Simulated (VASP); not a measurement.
VASP runs on SrTe (rock salt) share one base input (PBE GGA, plane waves, VASP's PBE PAW potentials (set 64)) and change the settings named in each case.

### INCAR
```
ALGO = Normal
LCHARG = .FALSE.
LREAL = .FALSE.   ! projection in real space or not
LASPH = .TRUE.
LWAVE = .FALSE.
PREC = Accurate
NELM = 100   ! most electronic steps
ISMEAR = 0
SIGMA = 0.05   ! width (eV)
EDIFF = 1E-6   ! SCF stop (eV)
ISIF = 2   ! forces and stress, cell fixed
GGA = PE   ! PBE
SYSTEM = SrTe
ENCUT = 400   ! plane-wave cut-off (eV)
LMAXMIX = 4   ! l cut-off of mixed one-centre charges
```

File POSCAR:
```
SrTe
1
    0.0000000000     3.3969350000     3.2783300000
    3.3882300000     0.0000000000     3.2783300000
    3.3882300000     3.3969350000     0.0000000000
Sr Te
1 1
Direct
  0.0000000000   0.0000000000   0.0000000000
  0.4960210000   0.5039790000   0.5039790000
```

KPOINTS:
```
Automatic mesh
0
Gamma
6 6 6
0 0 0
```

POTCAR, in this order: Sr_sv Te (PBE.64 set). Program: vasp_std.

```json
[
 {"change": "base run", "E(σ→0) (eV/atom)": "-4.1261", "pressure (GPa)": "0.34", "gap on the mesh (eV)": "1.72"},
 {"change": "IVDW = 11", "E(σ→0) (eV/atom)": "-4.3546", "pressure (GPa)": "-0.55", "gap on the mesh (eV)": "1.72"},
 {"change": "AGGAC = 0.0, GGA = BO, LUSE_VDW = .TRUE., PARAM1 = 0.1833333333, PARAM2 = 0.22", "E(σ→0) (eV/atom)": "-2.1007", "pressure (GPa)": "-0.32", "gap on the mesh (eV)": "1.75"},
 {"change": "GGA removed, LMIXTAU = .TRUE., METAGGA = TPSS", "E(σ→0) (eV/atom)": "-12.5346", "pressure (GPa)": "0.24", "gap on the mesh (eV)": "1.77"},
 {"change": "GGA = 91", "E(σ→0) (eV/atom)": "-4.1724", "pressure (GPa)": "0.26", "gap on the mesh (eV)": "1.72"},
 {"change": "GGA = RP", "E(σ→0) (eV/atom)": "-3.8518", "pressure (GPa)": "1.71", "gap on the mesh (eV)": "1.83"},
 {"change": "IVDW = 12", "E(σ→0) (eV/atom)": "-4.4569", "pressure (GPa)": "-1.15", "gap on the mesh (eV)": "1.72"}
]
```
 Energies of different potentials or functionals have different zeros. Unless said otherwise, spin-orbit coupling is left out, though it shifts the bands of the heavy elements here.

Left out are runs that ran out of time, are held back, or changed the cell or the kind of run, fixed moments of cells without a moment, rows past the twelfth, gaps on odd meshes, pressures of charged cells and columns that move by less than the noise.

The compound is SrTe in the rock salt structure. The cell was not relaxed at this level, it is distorted from the ideal structure.
